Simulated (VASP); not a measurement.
Output of a VASP run:

File OSZICAR:
```
       N       E                     dE             d eps       ncg     rms          rms(c)
DAV:   1     0.187370886674E+03    0.18737E+03   -0.11355E+04  6352   0.164E+03
DAV:   2    -0.130219225190E+02   -0.20039E+03   -0.19296E+03  7172   0.541E+02
DAV:   3    -0.244186925747E+02   -0.11397E+02   -0.10823E+02  9083   0.109E+02
DAV:   4    -0.250764851312E+02   -0.65779E+00   -0.65272E+00  9296   0.262E+01
DAV:   5    -0.251061473360E+02   -0.29662E-01   -0.29621E-01  9686   0.424E+00    0.133E+01
DAV:   6    -0.219873834377E+02    0.31188E+01   -0.14045E+01 10565   0.387E+01    0.470E+00
DAV:   7    -0.218733740219E+02    0.11401E+00   -0.65103E-01  8562   0.949E+00    0.296E+00
DAV:   8    -0.218578130295E+02    0.15561E-01   -0.18007E-01  8608   0.435E+00    0.738E-01
DAV:   9    -0.218543375206E+02    0.34755E-02   -0.41745E-02  8741   0.203E+00    0.461E-01
DAV:  10    -0.218540377675E+02    0.29975E-03   -0.31632E-03  8849   0.749E-01    0.117E-01
DAV:  11    -0.218539710376E+02    0.66730E-04   -0.55350E-04  8215   0.229E-01    0.311E-02
DAV:  12    -0.218539721072E+02   -0.10695E-05   -0.26167E-05  9247   0.739E-02    0.676E-03
DAV:  13    -0.218539719105E+02    0.19663E-06   -0.13168E-06  9528   0.115E-02    0.529E-03
DAV:  14    -0.218539722176E+02   -0.30701E-06   -0.29310E-07  6321   0.872E-03    0.132E-03
DAV:  15    -0.218539721782E+02    0.39368E-07   -0.35149E-08  4002   0.227E-03
   1 F= -.21853972E+02 E0= -.21853959E+02  d E =-.218540E+02
```

**OUTCAR**
```
------------------------ aborting loop because EDIFF is reached ----------------------------------------
  FORCE on cell =-STRESS in cart. coord.  units (eV):
  Direction    XX          YY          ZZ          XY          YZ          ZX
  --------------------------------------------------------------------------------------
  Total        0.5809853      0.5809853      3.2877150      0.0000000      0.0000000      0.0000000
  in kB       45.7646691     45.7646691    258.9759017      0.0000000      0.0000000      0.0000000
  external PRESSURE =     116.8350800 kB  Pullay stress =       0.0000000 kB
  volume of cell :       20.34
      direct lattice vectors                 reciprocal lattice vectors
     0.000000000  2.188674713  2.123014472    -0.228448749  0.228448749  0.235514174
     2.188674713  0.000000000  2.123014472     0.228448749 -0.228448749  0.235514174
     2.188674713  2.188674713  0.000000000     0.228448749  0.228448749 -0.235514174
  FREE ENERGIE OF THE ION-ELECTRON SYSTEM (eV)
  ---------------------------------------------------
  free  energy   TOTEN  =       -21.8539721782 eV

  energy  without entropy=      -21.8539332707  energy(sigma->0) =      -21.85395921

 reached required accuracy - stopping structural energy minimisation
```
(Selected blocks of OUTCAR.)

### POSCAR
```
NbN
1
    0.0000000000     2.1886747133     2.1230144719
    2.1886747133     0.0000000000     2.1230144719
    2.1886747133     2.1886747133     0.0000000000
Nb N
1 1
Direct
  1.0000000000   0.0000000000   0.0000000000
  0.5000000000   0.5000000000   0.5000000000
```

Question: Reconstruct the remaining input files.

Answer: One answer among several that fit: the input of the run itself, PBEsol GGA, plane waves, VASP's PBE PAW potentials (set 64).

INCAR:
```
ALGO=Normal
EDIFF=1E-7
EDIFFG=-0.01
ENCUT=600
GGA=PS
IBRION=2
ISIF=2
ISMEAR=1
LASPH=.True.
LCHARG=.False.
LMAXMIX=4
LREAL=.False.
LWAVE=.False.
NELM=100
NSW=30
PREC=Accurate
SIGMA=0.1
SYSTEM=NbN
```

File KPOINTS:
```
Automatic mesh
0
Gamma
14 14 14
0 0 0
```

POTCAR, in this order: Nb_sv N (PBE.64 set). Program: vasp_std.

The compound is NbN in the rock salt structure, the cubic δ form, which competes with hexagonal ones. This cell was strained or had an atom moved on purpose. VASP warned that the highest band is occupied, so more bands are needed.
